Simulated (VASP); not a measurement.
A cell of C (graphite) near equilibrium:

```xyz
4
Lattice="1.2337 -2.1368 0.0000 1.2337 2.1368 0.0000 0.0000 0.0000 7.9271" Properties=species:S:1:pos:R:3 pbc="T T T"
C      1.2337    -2.1368     1.9818
C      1.2337     2.1368     5.9454
C      1.2337     0.7123     1.9818
C      1.2337    -0.7123     5.9454
```

Calculation: PBE GGA, VASP's PBE PAW potentials (set 64) (plane waves; VASP).

Without a dispersion term in the relaxation, distances and binding between the weakly bound layers, chains or molecules are unreliable, and so is what depends on them.

```csv
run,ΔE (meV/atom),σxx,σyy,σzz,"largest shear component, with its sign (GPa)",largest force (eV/Å)
as it is,0.0,-0.30,-0.30,0.09,0.00,0.000
after one change,267.3,13.19,8.92,0.08,10.46,10.448
```
Stress is in GPa, positive when the cell is compressed.

Name the change that produced these shifts.
A. atom 1 (C) moved by 0.200 Å along x
B. uniaxial strain of -4.0 % along x with the ions relaxed
C. isotropic strain of +4.0 %
D. isotropic strain of +1.5 %

A, atom 1 (C) moved by 0.200 Å along x

The compound is C in the graphite structure.
